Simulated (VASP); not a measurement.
A cell of VN (rock salt) near equilibrium:

```
CELL_PARAMETERS angstrom
      0.00000     2.03795     2.03795
      2.03795     0.00000     2.03795
      2.03795     2.03795     0.00000
ATOMIC_POSITIONS crystal
  V  0.00000 0.00000 0.00000
  N  0.50000 0.50000 0.50000
```

Method: PBEsol GGA, VASP's PBE PAW potentials (set 64) (plane waves; VASP).

| run | ΔE (meV/atom) | σxx | σyy | σzz | largest shear component, with its sign (GPa) |
|---|---|---|---|---|---|
| as it is | 0.0 | -0.17 | -0.17 | -0.17 | 0.00 |
| after one change | 4.2 | -8.21 | -3.48 | -8.21 | 0.00 |
Stress is in GPa, positive when the cell is compressed.

### Question
Which change was made?
A. uniaxial strain of +3.0 % along y
B. biaxial strain of +1.0 % in the xz plane
C. isotropic strain of -1.5 %

### Answer
B, biaxial strain of +1.0 % in the xz plane

The compound is VN in the rock salt structure, which distorts at low temperature. The run is not spin-polarised, so no magnetic state was tried.
